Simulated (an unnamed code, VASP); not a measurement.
# Cross-check of As2S3 (amorphous As2S3) between VASP and the unnamed code, part 2 of 2

One calculation is typed for both programs; each brings its own data sets. How far apart do they land? Of the first pair: The structure shown is the start of the unnamed-code relaxation below; VASP solves that cell, so the two are compared at the walk's first step.

VASP 6.6.1 and the unnamed code.

So far. Step 3 (VASP: single point, PBEsol, start cell, pair 1): The run ends at a pressure of -0.71 GPa, with forces up to 1.9 eV/Å.

## 4. Differences

Known differences besides the potentials themselves: the data sets hold 1152 valence electrons in the unnamed code (on its default PAW (the set named soft_2) files) and 672 in VASP; the cutoff is 420 eV in the unnamed code and 400 eV in VASP (PREC = Accurate, projectors in real space); the unnamed code makes its cores anew for this functional, VASP keeps those of its PBE data sets. Total energies have different zeros and are not compared.

Forces on 10 of the 120 atoms, those with the largest forces and the largest differences (eV/Å; atoms numbered as in POSCAR):

| atom | unnamed code x, y, z | VASP x, y, z |
| --- | --- | --- |
| As9 | -1.541, -0.466, 0.340 | -1.551, -0.453, 0.375 |
| As10 | 0.931, -1.206, -0.166 | 0.911, -1.200, -0.145 |
| As15 | -0.699, 1.249, -0.373 | -0.717, 1.290, -0.398 |
| As30 | 1.671, 0.625, -0.219 | 1.726, 0.661, -0.221 |
| As48 | -1.661, 0.667, 0.339 | -1.666, 0.711, 0.322 |
| S55 | 1.214, -1.030, 0.868 | 1.260, -1.058, 0.851 |
| S56 | 0.114, 0.542, -0.660 | 0.164, 0.571, -0.746 |
| S71 | 0.778, -0.826, -0.058 | 0.709, -0.796, 0.021 |
| S98 | 0.201, -0.518, 0.154 | 0.208, -0.535, 0.046 |
| S109 | -1.481, -0.121, 0.622 | -1.548, -0.141, 0.621 |

The forces differ by 30 meV/Å r.m.s., which is 5.8 % of the r.m.s. force of 0.517 eV/Å (both taken over all components).

## 5. The unnamed code: relaxation, PBEsol

This run makes the geometry at which the two programs are then compared. The cell compared in this pair holds 3132.81 Å³, against 3095.03 Å³ for the pair before.

The structure compared here is the end of the unnamed-code relaxation.

This is the run of step 2 again, met here at its other cell.

## 6. VASP: single point, PBEsol, relaxed cell, pair 2

The same cell, functional, mesh and smearing now go to VASP, with its own data sets.

File INCAR:

```
SYSTEM = As2S3
PREC = Accurate
ENCUT = 500
EDIFF = 1E-06
NELM = 120
ISMEAR = -1
SIGMA = 0.05
LREAL = Auto
ALGO = Normal
GGA = PS
NBANDS = 432
LORBIT = 11
LWAVE = .FALSE.
LCHARG = .FALSE.
ISIF = 2
LASPH = .TRUE.
GGA_COMPAT = .FALSE.
EFERMI = MIDGAP
NCORE = 4
```

File POSCAR:

```
As2S3
1.0
   14.1814810000     -0.4532400000     -0.5940240000
   -0.4532400000     14.8248590000     -0.7042610000
   -0.5940240000     -0.7042610000     14.9760040000
As S
48 72
Direct
    0.6640900000      0.2751600000      0.8566100000
    0.1811000000      0.7435100000      0.8661800000
    0.2483300000      0.0585100000      0.5191300000
    0.7483400000      0.1072300000      0.0013500000
    0.9619600000      0.1123300000      0.0652500000
    0.4627900000      0.9666000000      0.2021800000
    0.8521900000      0.8764300000      0.5731800000
    0.2435400000      0.9044200000      0.2950200000
    0.6661000000      0.9798600000      0.6873600000
    0.5914700000      0.5273500000      0.8693300000
    0.5885100000      0.3542600000      0.4619600000
    0.3886400000      0.2098400000      0.4543000000
    0.8614000000      0.7210400000      0.0074600000
    0.8763400000      0.6823800000      0.3247000000
    0.6536000000      0.0598700000      0.3417400000
    0.0876600000      0.3869900000      0.5227100000
    0.8384500000      0.4735700000      0.6370500000
    0.5189500000      0.5318700000      0.6331700000
    0.6965700000      0.0749700000      0.5121400000
    0.8415400000      0.8954500000      0.8946000000
    0.7358300000      0.2575000000      0.2946400000
    0.2162900000      0.2162100000      0.5968500000
    0.4501600000      0.2139000000      0.1892700000
    0.1474100000      0.1017000000      0.3118000000
    0.3075700000      0.3590600000      0.8416400000
    0.3085500000      0.6113000000      0.7176400000
    0.4440100000      0.7281800000      0.7453000000
    0.1183000000      0.1935800000      0.7894800000
    0.6967000000      0.9292300000      0.1313400000
    0.3876500000      0.0341800000      0.8398300000
[... 84 atom lines left out ...]
    0.4074800000      0.4967000000      0.7330100000
    0.2032500000      0.4535400000      0.2233000000
    0.7448000000      0.9436700000      0.2897200000
    0.5508400000      0.8620100000      0.1299600000
    0.7421900000      0.3164100000      0.4392300000
    0.9263900000      0.8665400000      0.0258700000
```

File KPOINTS:

```
Automatic mesh
0
Gamma
1 1 1
0 0 0
```

PAW data sets: As and S (PBE family, release 64).

The run is started by

```
$ mpirun -np 16 vasp_gam
```

Numbers of over 12 decimals in the logs are rounded to 6 here.

The log of the run:

```text
[banner, memory and clock lines left out]
running   16 mpi-ranks, on    1 nodes
[...]
[... a notice as in an earlier step ...]

 LDA part: xc-table for (Slater+PW92), standard interpolation
 POSCAR, INCAR and KPOINTS ok, starting setup
[...]
entering main loop
       N       E                     dE             d eps       ncg     rms          rms(c)
DAV:   1     0.539157989369E+04    0.53916E+04   -0.30359E+05   872   0.135E+03
DAV:   2     0.124620285270E+03   -0.52670E+04   -0.50229E+04  1120   0.253E+02
DAV:   3    -0.547231296952E+03   -0.67185E+03   -0.65854E+03  1024   0.920E+01
DAV:   4    -0.576902049628E+03   -0.29671E+02   -0.29357E+02  1160   0.207E+01
[...]
DAV:  19    -0.564545964767E+03   -0.89320E-05   -0.14590E-05  1168   0.431E-03    0.700E-03
DAV:  20    -0.564545970220E+03   -0.54539E-05   -0.49334E-06   960   0.291E-03    0.932E-03
DAV:  21    -0.564545969839E+03    0.38138E-06   -0.18005E-07   600   0.609E-04
   1 F= -.56454597E+03 E0= -.56454588E+03  d E =-.187206E-03
```

From OUTCAR (step 6):

```text
  FREE ENERGIE OF THE ION-ELECTRON SYSTEM (eV)
  ---------------------------------------------------
  free  energy   TOTEN  =      -564.5459698391 eV

  energy  without entropy=     -564.5457826332  energy(sigma->0) =     -564.54587624
```

The run ends at a pressure of 0.13 GPa, with forces up to 0.14 eV/Å.

## 7. Comparison

What differs besides the data sets and the points named for the pairs above, as far as they apply: the data sets hold 1152 valence electrons in the unnamed code (on its default PAW (the set named soft_2) files) and 672 in VASP; the cutoff is 420 eV in the unnamed code and 500 eV in VASP (PREC = Accurate, projectors in real space). Total energies have different zeros and are not compared.

Compared:

| quantity | unnamed code | VASP | difference |
| --- | --- | --- | --- |
| pressure (GPa) | 0.01 | 0.13 | -0.12 |
| gap on the k mesh (eV) | 0.947 | 0.953 | -0.006 |

Forces on 7 of the 120 atoms, those with the largest forces and the largest differences (eV/Å; atoms numbered as in POSCAR):

| atom | unnamed code x, y, z | VASP x, y, z |
| --- | --- | --- |
| S56 | 0.009, 0.023, 0.010 | 0.039, 0.063, -0.075 |
| S61 | -0.017, -0.011, 0.001 | -0.023, -0.069, 0.074 |
| S71 | -0.008, 0.010, 0.000 | -0.066, 0.072, 0.064 |
| S72 | -0.011, -0.010, 0.042 | -0.050, -0.008, 0.126 |
| S78 | 0.008, -0.004, 0.012 | 0.059, 0.008, 0.103 |
| S108 | 0.004, 0.003, -0.015 | -0.014, 0.008, -0.112 |
| S113 | 0.013, -0.003, -0.003 | 0.098, -0.052, -0.046 |

The forces differ by 31 meV/Å r.m.s., which is 90.8 % of the r.m.s. force of 0.034 eV/Å (both taken over all components). A gap on the mesh is an upper bound, since the band edges may lie between its points.

## 8. What came out

| Quantity | Value |
| --- | --- |
| r.m.s. force difference (single point, PBEsol, start cell, pair 1) | 5.8 % of the r.m.s. force |
| r.m.s. force difference (single point, PBEsol, relaxed cell, pair 2) | 31 meV/Å |

What this shows: The r.m.s. force difference is 31 meV/Å (single point, PBEsol, relaxed cell, pair 2), beyond the 12 meV/Å picked in this series as the mark of a large difference. The data sets hold unlike numbers of valence electrons (1152 in the unnamed code and 672 in VASP), so part of the differences may come from the potentials. What causes the difference of the single point, PBEsol, start cell, pair 1 pair stays open here. What causes the difference of the single point, PBEsol, relaxed cell, pair 2 pair stays open here. How closely two codes agree says nothing of how well the functional describes the real material.

[Lines on the potential files, build, host, timing and source positions are cut from VASP's logs without a mark.]

[Logs are printed without paths, hosts, clocks, repeated set-up lines and the standing remarks that a program may print on its own settings, such as how far it seeks lower states.]

[Hosts, paths, dates, database ids (printed as entryN), source tags and the programs' standing remarks are cut or masked in the printed files.]

[VASP runs that did not converge can be left out without a line of their own.]
